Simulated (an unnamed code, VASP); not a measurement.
# Cross-check of BaLiCl3 between VASP and the unnamed code, part 2 of 2

Wanted: the spread between two codes on one cell, functional and k mesh. The cell is generated by rule, not measured, and may not be a known phase. Of the first pair: The cell is taken from a series of runs on this material, whose earlier steps may have relaxed, scaled, displaced or heated it; both programs get it as it stands.

VASP 6.6.1 and the unnamed code.

So far: Set-up; the unnamed code: relaxation of cell and atoms, PBEsol, pair 1; VASP: relaxation of cell and atoms, PBEsol, pair 1; Side by side.

## Step 5: VASP: relaxation of cell and atoms, PBEsol, pair 2

Level of this step: PBEsol; plane waves and PAW (Ba_sv, Li_sv, Cl); invented cell (VASP).

The relaxed volume is the usual yardstick between codes: in a stiff, nearly cubic crystal its relative difference is about their pressure difference at one cell divided by the bulk modulus. Its start cell is another than that of the pair before, and may be another structure of the material.

The input, INCAR:

```
SYSTEM = BaLiCl3
PREC = Accurate
ENCUT = 750
EDIFF = 1E-07
NELM = 120
ISMEAR = 0
SIGMA = 0.1
LREAL = .FALSE.
ALGO = Normal
GGA = PS
NBANDS = 23
LORBIT = 11
LWAVE = .FALSE.
LCHARG = .FALSE.
ISIF = 3
IBRION = 2
NSW = 80
EDIFFG = -0.005
LASPH = .TRUE.
GGA_COMPAT = .FALSE.
NELMIN = 4
EFERMI = MIDGAP
KPAR = 2
```

The input, POSCAR:

```
BaLiCl3
1.0
    4.8049996113      0.0000000000      0.0000000000
    0.0000000000      4.8049996113      0.0000000000
    0.0000000000      0.0000000000      4.8049996113
Ba Li Cl
1 1 3
Direct
    0.0000000000      0.0000000000      0.0000000000
    0.5000000000      0.5000000000      0.5000000000
    0.0000000000      0.5000000000      0.5000000000
    0.5000000000      0.5000000000      0.0000000000
    0.5000000000      0.0000000000      0.5000000000
```

The input, KPOINTS:

```
Automatic mesh
0
Gamma
6 6 6
0 0 0
```

Potentials, in the order of the species: Ba_sv, Li_sv and Cl (PBE family, release 64).

Run with:

```
mpirun -np 2 vasp_std
```

Numbers of over 12 decimals in the logs are rounded to 6 here.

The program printed:

```text
[banner, memory and clock lines left out]
running    2 mpi-ranks, on    1 nodes
[...]
[... a notice as in an earlier step ...]

 LDA part: xc-table for (Slater+PW92), standard interpolation
 POSCAR, INCAR and KPOINTS ok, starting setup
[...]
entering main loop
       N       E                     dE             d eps       ncg     rms          rms(c)
DAV:   1     0.274456997911E+03    0.27446E+03   -0.18988E+04   920   0.181E+03
DAV:   2     0.949057416768E+00   -0.27351E+03   -0.26196E+03  1302   0.303E+02
DAV:   3    -0.202960551217E+02   -0.21245E+02   -0.21164E+02  1389   0.847E+01
DAV:   4    -0.215460618085E+02   -0.12500E+01   -0.12490E+01  1601   0.150E+01
[...]
DAV:  12    -0.211795178291E+02   -0.32215E-06   -0.17754E-06  1160   0.789E-03    0.742E-03
DAV:  13    -0.211795189321E+02   -0.11030E-05   -0.23506E-06  1248   0.899E-03    0.891E-04
DAV:  14    -0.211795189566E+02   -0.24523E-07   -0.12598E-07   896   0.198E-03
   1 F= -.21179519E+02 E0= -.21179519E+02  d E =-.211795E+02
[...]
N       E                     dE             d eps       ncg     rms          rms(c)
DAV:   1    -0.211796528424E+02   -0.13391E-03   -0.30061E-03  1095   0.320E-01    0.693E-02
DAV:   2    -0.211795457052E+02    0.10714E-03   -0.25179E-04  1039   0.869E-02    0.226E-02
DAV:   3    -0.211795271537E+02    0.18551E-04   -0.64808E-05  1270   0.406E-02    0.140E-02
DAV:   4    -0.211795247669E+02    0.23868E-05   -0.42092E-06  1353   0.113E-02    0.533E-03
DAV:   5    -0.211795238996E+02    0.86736E-06   -0.10117E-06  1375   0.482E-03    0.202E-03
DAV:   6    -0.211795234732E+02    0.42638E-06   -0.79363E-08   753   0.180E-03    0.206E-04
DAV:   7    -0.211795234352E+02    0.37982E-07   -0.10882E-08   565   0.719E-04
   2 F= -.21179523E+02 E0= -.21179523E+02  d E =-.447862E-05
 trial-energy change:   -0.000004  1 .order   -0.000010   -0.000024    0.000005
 step:   0.5686(harm=  0.8261)  dis= 0.00000  next Energy=   -21.179525 (dE=-0.601E-05)
 reached required accuracy - stopping structural energy minimisation
```

From OUTCAR (step 5):

```text
  Total       -0.0061231     -0.0061231     -0.0061231      0.0000000     -0.0000000      0.0000000
  in kB       -0.0883567     -0.0883567     -0.0883567      0.0000000     -0.0000000      0.0000000
  external PRESSURE =      -0.0883567 kB  Pullay stress =       0.0000000 kB

 POSITION                                       TOTAL-FORCE (eV/Angst)
 -----------------------------------------------------------------------------------
      0.00000      0.00000      0.00000         0.000000     -0.000000      0.000000
      2.40317      2.40317      2.40317        -0.000000      0.000000      0.000000
     -0.00000      2.40317      2.40317        -0.000000     -0.000000     -0.000000
      2.40317      2.40317     -0.00000         0.000000     -0.000000      0.000000
      2.40317      0.00000      2.40317         0.000000     -0.000000      0.000000
 -----------------------------------------------------------------------------------
    total drift:                                0.000000     -0.000000     -0.000000

  FREE ENERGIE OF THE ION-ELECTRON SYSTEM (eV)
  ---------------------------------------------------
  free  energy   TOTEN  =       -21.1795234352 eV

  energy  without entropy=      -21.1795234352  energy(sigma->0) =      -21.17952344

[... 1 part as in an earlier step ...]

[... 3 further parts left out ...]
[key lines of the parts left out:]
E-fermi :   3.4094
```

## Step 6: unnamed code: relaxation of cell and atoms, PBEsol, pair 2

Its own start cell and the same functional, mesh and smearing now go to the unnamed code, which takes its cutoff from its data sets.

The two relaxations start from unlike cells of this crystal, so only their ends are compared.

The input, input.yaml:

```yaml
crystal:
  lattice:
    - [4.19539, 0.0, 0.0]
    - [0.0, 4.19539, 0.0]
    - [0.0, 0.0, 4.19539]
  atoms:
    - { symbol: Ba, position: [0.0, 0.0, 0.0] }
    - { symbol: Li, position: [0.5, 0.5, 0.5] }
    - { symbol: Cl, position: [0.0, 0.5, 0.5] }
    - { symbol: Cl, position: [0.5, 0.5, 0.0] }
    - { symbol: Cl, position: [0.5, 0.0, 0.5] }
kpoints:
  mp_grid: { grid: [6, 6, 6] }
hamiltonian:
  xc: pbesol
scf:
  occupations: { method: gaussian, width: 0.1 }
output:
  forces: true
  stress: true
  eigenvalues: true
relax:
  adjacent_minimum: "off"
  f_tol: 0.05
  max_steps: 80
  cell: { stress_tol: 0.5 }
```

Run with:

```
dft run input.yaml --threads 4 --pin off --max-ram 7168MiB --backend cpu --events-out ev --progress --plain --runs-dir out
```

The program printed:

```text
[...]
Crystal: 5 atoms, lattice volume = 73.844 Å³
Basis set: ecut = 420 eV, 1419 PW (Γ), exchange–correlation on 60×60×60 points (8 copies of the dense FFT grid, shifted against one another)
Bands: 22, of which v1, the nominal top of the filled ones, is band 17 counted from 1 (16 counted from 0)
Symmetry: 48 space group operations
[...]
k-points: 20 of 216
[...]
--- Relaxed structure (5 steps of the walk, 5 accepted, 1 SCFs on fresh bases) ---
[...]
cell:  # Å, volume = 109.4989 Å³
    - [4.784134, 0, 0]
    - [0, 4.784134, 0.0]
    - [0, 0.0, 4.784134]
  atoms:
    - { symbol: Ba, position: [0, 0, 0] }
    - { symbol: Li, position: [0.5, 0.5, 0.5] }
    - { symbol: Cl, position: [0, 0.5, 0.5] }
    - { symbol: Cl, position: [0.5, 0.5, 0] }
    - { symbol: Cl, position: [0.5, 0, 0.5] }
[key lines of the parts left out:]
SCF converged after 5 iterations
Free energy (F): -9259.183520 eV
Fermi energy:    6.797067 eV
P = ⅓ Tr σ = 0.1955 GPa (1.955 kbar)
```

The job ended after 4.3 s (4 threads of Arm Neoverse V2, shared host).

## Step 7: Comparison

The two programs side by side:

```
                                         quantity  unnamed   VASP  difference
                                      volume (Å³)  109.50  111.03     -1.38 %
edge a after relaxation, in the typed setting (Å)   4.784   4.806     -0.46 %
```

## Step 8: Summary of results

| Item | Value |
| --- | --- |
| difference in volume (relaxation of cell and atoms, PBEsol, pair 1) | -0.86 % |
| difference in volume (relaxation of cell and atoms, PBEsol, pair 2) | -1.4 % |

The difference in volume is -1.4 % (relaxation of cell and atoms, PBEsol, pair 2), beyond the 1.2 % picked in this series as the mark of a large difference, as far as the stopping tolerances let one tell. What causes the difference of the relaxation of cell and atoms, PBEsol, pair 2 pair stays open here. 2 further pairs of this series are not shown here. How closely two codes agree says nothing of how well the functional describes the real material.

[Lines on the potential files, build, host, timing and source positions are cut from VASP's logs without a mark.]

[Logs are printed without paths, hosts, clocks, repeated set-up lines and the standing remarks that a program may print on its own settings, such as how far it seeks lower states.]

[Hosts, paths, dates, database ids (printed as entryN), source tags and the programs' standing remarks are cut or masked in the printed files.]

[VASP runs that did not converge can be left out without a line of their own.]
